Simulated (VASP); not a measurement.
VASP ran on this input.

POSCAR:
```
AgCl
1
    0.0000000000     2.7750000000     2.7750000000
    2.7750000000     0.0000000000     2.7750000000
    2.7750000000     2.7750000000     0.0000000000
Ag Cl
1 1
Direct
 -0.0126126126   0.0126126126   0.0306306306
  0.5000000000   0.5000000000   0.5000000000
```

KPOINTS:
```
Automatic mesh
0
Gamma
6 6 6
0 0 0
```

INCAR:
```
SYSTEM = AgCl
PREC = Accurate
ENCUT = 400
EDIFF = 1E-6
NELM = 100
ALGO = Normal
LREAL = .FALSE.
LASPH = .TRUE.
ISMEAR = 0
SIGMA = 0.05
GGA = PE
LMAXMIX = 4
LWAVE = .FALSE.
LCHARG = .FALSE.
ISIF = 2
IBRION = 2
NSW = 0
EDIFFG = -0.01
```

POTCAR, in this order: Ag Cl (PBE.64 set). Program: vasp_std.

The resulting files:

**standard output**
```
 POSCAR found type information on POSCAR AgCl
 POSCAR found :  2 types and       2 ions
 Reading from existing POTCAR
 Reading from existing POTCAR
 LDA part: xc-table for (Slater+PW92), standard interpolation
 POSCAR, INCAR and KPOINTS ok, starting setup
 WAVECAR not read
 entering main loop
       N       E                     dE             d eps       ncg     rms          rms(c)
DAV:   1     0.843836480103E+02    0.84384E+02   -0.75941E+03  1880   0.999E+02
DAV:   2    -0.231696958252E+01   -0.86701E+02   -0.81161E+02  2108   0.224E+02
DAV:   3    -0.554386170640E+01   -0.32269E+01   -0.32186E+01  2038   0.468E+01
DAV:   4    -0.556956322750E+01   -0.25702E-01   -0.25699E-01  2028   0.465E+00
DAV:   5    -0.556993386610E+01   -0.37064E-03   -0.37064E-03  2018   0.553E-01    0.644E+00
DAV:   6    -0.538934770928E+01    0.18059E+00   -0.33343E-01  1844   0.794E+00    0.422E+00
DAV:   7    -0.538552771060E+01    0.38200E-02   -0.10684E-01  1778   0.260E+00    0.202E+00
DAV:   8    -0.538478276524E+01    0.74495E-03   -0.55098E-03  1868   0.920E-01    0.319E-01
DAV:   9    -0.538484626907E+01   -0.63504E-04   -0.70914E-04  1928   0.384E-01    0.432E-02
DAV:  10    -0.538490839152E+01   -0.62122E-04   -0.93897E-05  1848   0.969E-02    0.240E-02
DAV:  11    -0.538491619234E+01   -0.78008E-05   -0.76635E-06  1883   0.252E-02    0.348E-03
DAV:  12    -0.538491622048E+01   -0.28141E-07   -0.37331E-07  1254   0.817E-03
   1 F= -.53849162E+01 E0= -.53849162E+01  d E =-.328158E-15
```

**OUTCAR**
```
------------------------ aborting loop because EDIFF is reached ----------------------------------------
  FORCE on cell =-STRESS in cart. coord.  units (eV):
  Direction    XX          YY          ZZ          XY          YZ          ZX
  --------------------------------------------------------------------------------------
  Total        0.5071019      0.3561060      0.3255139     -0.0252588      0.0000000      0.0000000
  in kB       19.0102071     13.3496825     12.2028464     -0.9469002      0.0000000      0.0000000
  external PRESSURE =      14.8542453 kB  Pullay stress =       0.0000000 kB
  volume of cell :       42.74
      direct lattice vectors                 reciprocal lattice vectors
     0.000000000  2.775000000  2.775000000    -0.180180180  0.180180180  0.180180180
     2.775000000  0.000000000  2.775000000     0.180180180 -0.180180180  0.180180180
     2.775000000  2.775000000  0.000000000     0.180180180  0.180180180 -0.180180180
  FREE ENERGIE OF THE ION-ELECTRON SYSTEM (eV)
  ---------------------------------------------------
  free  energy   TOTEN  =        -5.3849162205 eV

  energy  without entropy=       -5.3849162205  energy(sigma->0) =       -5.38491622
```
(Selected blocks of OUTCAR.)

Task: Read input and log: which fault does this run have?
A. the tetrahedron method needs a mesh, and KPOINTS holds a single point
B. NSW = 0, so the ions never move
C. IBRION is misspelt, so VASP ignores the line and takes its default
D. fractional coordinates stand under the word Cartesian

Result: B, NSW = 0, so the ions never move. The run ends without an error. Against the sound run, the energy per atom (σ→0) rises by 0.005 eV/atom; the pressure goes up by 0.28 GPa; the band gap is nearly the same.

To mend it, set NSW = 40.

The mended run (PBE GGA, plane waves, VASP's PBE PAW potentials (set 64)) converges, and its OSZICAR ends with
```
   5 F= -.53946157E+01 E0= -.53946157E+01  d E =-.969943E-02
```

The compound is AgCl in the rock salt structure. The cell was not relaxed at this level, atoms are displaced from their ideal sites.
